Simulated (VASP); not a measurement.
Level of theory: LDA (Ceperley-Alder, Perdew-Zunger), VASP's LDA PAW potentials (set 64) (plane waves; VASP 6.6.1).

The input files of a VASP run:

File POSCAR:
```
Mn(HO)2
9.2529840
  0.3102301917  -0.1792486618   0.0000000000
  0.3102301917   0.1792486618   0.0000000000
 -0.0009363466   0.0000000000   0.5000000000
Mn H O
1 2 2
Direct
  0.9129000000   0.9129000000   0.0222600000
  0.5786900000   0.5786900000   0.4629000000
  0.2443400000   0.2443400000   0.5811300000
  0.5792600000   0.5792600000   0.2538700000
  0.2454100000   0.2454100000   0.7902300000
```

KPOINTS:
```
Automatic mesh
0
Gamma
7 7 5
0 0 0
```

INCAR:
```
ALGO = Normal
EDIFF = 1E-6
ENCUT = 400
ISIF = 2
ISMEAR = -1
ISPIN = 2
LASPH = .TRUE.
LCHARG = .FALSE.
LMAXMIX = 4
LORBIT = 11
LREAL = .FALSE.
LWAVE = .FALSE.
NELM = 100
PREC = Accurate
SIGMA = 0.05
SYSTEM = Mn(HO)2
```

POTCAR, in this order: Mn_pv H O (LDA.64 set). Program: vasp_std. The INCAR's line for the spin-polarised start is left out here.

The run wrote:

File OSZICAR:
```
       N       E                     dE             d eps       ncg     rms          rms(c)
DAV:   1     0.213086985341E+03    0.21309E+03   -0.12645E+04  5504   0.130E+03
DAV:   2    -0.213474092797E+02   -0.23443E+03   -0.22506E+03  6168   0.371E+02
DAV:   3    -0.371121996680E+02   -0.15765E+02   -0.15592E+02  6117   0.106E+02
DAV:   4    -0.373367332116E+02   -0.22453E+00   -0.22388E+00  6184   0.137E+01
DAV:   5    -0.373396659214E+02   -0.29327E-02   -0.29322E-02  6034   0.164E+00    0.163E+01
DAV:   6    -0.336752123603E+02    0.36645E+01   -0.26898E+01  6554   0.465E+01    0.158E+01
DAV:   7    -0.333739753760E+02    0.30124E+00   -0.22060E+00  5718   0.200E+01    0.941E+00
DAV:   8    -0.333340836345E+02    0.39892E-01   -0.25827E-01  6204   0.453E+00    0.492E+00
DAV:   9    -0.332955148985E+02    0.38569E-01   -0.43013E-02  6091   0.210E+00    0.668E-01
DAV:  10    -0.332969749015E+02   -0.14600E-02   -0.94627E-03  6087   0.879E-01    0.257E-01
DAV:  11    -0.332971351547E+02   -0.16025E-03   -0.42323E-04  5964   0.207E-01    0.732E-02
DAV:  12    -0.332971606729E+02   -0.25518E-04   -0.38121E-05  6207   0.535E-02    0.355E-02
DAV:  13    -0.332971688152E+02   -0.81423E-05   -0.16389E-05  5919   0.353E-02    0.104E-02
DAV:  14    -0.332971697117E+02   -0.89645E-06   -0.85619E-07  3565   0.864E-03
   1 F= -.33297170E+02 E0= -.33297075E+02  d E =-.189520E-03  mag=     5.0000
```

### OUTCAR
```
------------------------ aborting loop because EDIFF is reached ----------------------------------------
  FORCE on cell =-STRESS in cart. coord.  units (eV):
  Direction    XX          YY          ZZ          XY          YZ          ZX
  --------------------------------------------------------------------------------------
  Total       -3.2027973     -3.2182965     -1.1010443      0.0000000      0.0000000      0.0038799
  in kB     -116.4808723   -117.0445574    -40.0433090      0.0000000      0.0000000      0.1411065
  external PRESSURE =     -91.1895796 kB  Pullay stress =       0.0000000 kB
  volume of cell :       44.05
      direct lattice vectors                 reciprocal lattice vectors
     2.870555000 -1.658585000  0.000000000     0.174182345 -0.301461788  0.000326190
     2.870555000  1.658585000  0.000000000     0.174182345  0.301461788  0.000326190
    -0.008664000  0.000000000  4.626492000     0.000000000  0.000000000  0.216146489
 POSITION                                       TOTAL-FORCE (eV/Angst)
 -----------------------------------------------------------------------------------
      5.24087      0.00000      0.10299        -0.013159      0.000000     -0.009561
      3.31831      0.00000      2.14160        -0.003317      0.000000      0.882060
      1.39775      0.00000      2.68859         0.001817      0.000000     -0.861912
      3.32340      0.00000      1.17453         0.008870      0.000000     -1.152657
      1.40208      0.00000      3.65599         0.005789      0.000000      1.142070
 -----------------------------------------------------------------------------------
    total drift:                               -0.000863     -0.000000     -0.004501
  FREE ENERGIE OF THE ION-ELECTRON SYSTEM (eV)
  ---------------------------------------------------
  free  energy   TOTEN  =       -33.2971697117 eV

  energy  without entropy=      -33.2969801917  energy(sigma->0) =      -33.29707495

 total charge

# of ion       s       p       d       tot
------------------------------------------
    1        0.199   6.176   4.947  11.322
    2        0.613   0.128   0.000   0.741
    3        0.613   0.127   0.000   0.740
    4        1.568   3.555   0.000   5.124
    5        1.568   3.555   0.000   5.123
--------------------------------------------------
tot          4.561  13.541   4.947  23.050

 magnetization (x)

# of ion       s       p       d       tot
------------------------------------------
    1        0.021   0.019   4.427   4.466
    2        0.005   0.003   0.000   0.008
    3        0.005   0.003   0.000   0.008
    4        0.016   0.086   0.000   0.102
    5        0.016   0.086   0.000   0.102
--------------------------------------------------
tot          0.064   0.196   4.427   4.687
```
(Selected blocks of OUTCAR.)

OUTCAR:
```
 val. band max:        3.9223443049   @ k =   0.0000   0.0000   0.4000

 cond. band min:       4.2909743683   @ k =   0.0000   0.0000   0.0000


 Fermi energy:         4.1729159442

 spin component 1

 k-point     1 :       0.0000    0.0000    0.0000
  band No.  band energies     occupation
      1     -45.6239      1.00000
      2     -45.5448      1.00000
      3     -45.5444      1.00000
      4     -17.2243      1.00000
      5     -15.9984      1.00000
      6      -6.0452      1.00000
      7      -2.6636      1.00000
      8      -1.6641      1.00000
      9      -1.6586      1.00000
     10       0.3821      1.00000
     11       0.3826      1.00000
     12       1.6985      1.00000
     13       1.6993      1.00000
     14       1.7752      1.00000
     15       3.7722      0.99967
     16       3.7744      0.99965
     17       4.2910      0.08618
     18       8.1383      0.00000
     19      12.5537      0.00000

 k-point     2 :       0.1429   -0.0000    0.0000
  band No.  band energies     occupation
      1     -45.6231      1.00000
      2     -45.5501      1.00000
      3     -45.5461      1.00000
      4     -17.1216      1.00000
      5     -16.0191      1.00000
      6      -5.8488      1.00000
      7      -2.9414      1.00000
      8      -1.5826      1.00000
      9      -1.5737      1.00000
     10      -0.4997      1.00000
     11       0.0867      1.00000
     12       1.6718      1.00000
     13       1.8969      1.00000
     14       1.9079      1.00000
     15       3.5774      0.99999
     16       3.7445      0.99981
     17       5.1594      0.00000
     18       8.8647      0.00000
     19      12.4493      0.00000

 k-point     3 :       0.2857    0.0000   -0.0000
  band No.  band energies     occupation
      1     -45.6212      1.00000
      2     -45.5617      1.00000
      3     -45.5488      1.00000
      4     -16.8591      1.00000
      5     -16.0887      1.00000
...
```

At this cut-off the stress carries a Pulay error, which pulls relaxed volumes low. The run has a spin-polarised start. Other spin orders were not tried in this run.

The structure comes from a computed database's MnH2O2 entry; how it stands against other phases isn't given here. The cell was not relaxed at this level. The run is one of a series of settings (GGA removed, POTCAR Mn_pv H O (LDA.64 set) against the base run), some of them coarse on purpose.
